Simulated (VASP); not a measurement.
VASP ran on this input.

### INCAR
```
SYSTEM = CuSe
PREC = Accurate
ENCUT = 400
EDIFF = 1E-6
NELM = 100
ALGO = Normal
LREAL = .FALSE.
LASPH = .TRUE.
ISMEAR = 0
SIGMA = 0.05
GGA = PE
LMAXMIX = 4
LWAVE = .FALSE.
LCHARG = .FALSE.
ISIF = 2
```

**POSCAR**
```
CuSe
1
   -1.8710260000     3.2407120000     0.0000000000
    3.7420520000     0.0000000000     0.0000000000
    0.0000000000     0.0000000000     6.1286170000
Cu Se
2 2
Direct
  0.3333330000   0.6666670000   0.0000000000
  0.6666670000   0.3333330000   0.5000000000
  0.3333330000   0.6666670000   0.6252000000
  0.6666670000   0.3333330000   0.1252000000
```

### KPOINTS
```
Automatic mesh
0
Gamma
5 5 3
0 0 0
```

POTCAR, in this order: Cu Se (PBE.64 set). Program: vasp_std.

Output

File standard output:
```
 -----------------------------------------------------------------------------
|                                                                             |
|     EEEEEEE  RRRRRR   RRRRRR   OOOOOOO  RRRRRR      ###     ###     ###     |
|     E        R     R  R     R  O     O  R     R     ###     ###     ###     |
|     E        R     R  R     R  O     O  R     R     ###     ###     ###     |
|     EEEEE    RRRRRR   RRRRRR   O     O  RRRRRR       #       #       #      |
|     E        R   R    R   R    O     O  R   R                               |
|     E        R    R   R    R   O     O  R    R      ###     ###     ###     |
|     EEEEEEE  R     R  R     R  OOOOOOO  R     R     ###     ###     ###     |
|                                                                             |
|     ERROR: the triple product of the basis vectors is negative exchange     |
|     two basis vectors                                                       |
|                                                                             |
|       ---->  I REFUSE TO CONTINUE WITH THIS SICK JOB ... BYE!!! <----       |
|                                                                             |
 -----------------------------------------------------------------------------
```

### Question
From input and log, find the fault in this run and mend it.

### Answer
The cause: the lattice vectors form a left-handed set. VASP stops with an error: ERROR: the triple product of the basis vectors is negative exchange two basis vectors ----> I REFUSE TO CONTINUE WITH THIS SICK JOB ... BYE!!! <---- To mend it, correct POSCAR.
**POSCAR**
```
CuSe
1
    3.7420520000     0.0000000000     0.0000000000
   -1.8710260000     3.2407120000     0.0000000000
    0.0000000000     0.0000000000     6.1286170000
Cu Se
2 2
Direct
  0.6666670000   0.3333330000   0.0000000000
  0.3333330000   0.6666670000   0.5000000000
  0.6666670000   0.3333330000   0.6252000000
  0.3333330000   0.6666670000   0.1252000000
```
The mended run (PBE GGA, plane waves, VASP's PBE PAW potentials (set 64)) converges, and its OSZICAR ends with
```
   1 F= -.14578432E+02 E0= -.14575468E+02  d E =-.592799E-02
```

The structure was generated: CuSe was put into the wurtzite type (P6_3mc), which need not be its known phase. The cell was not relaxed at this level.
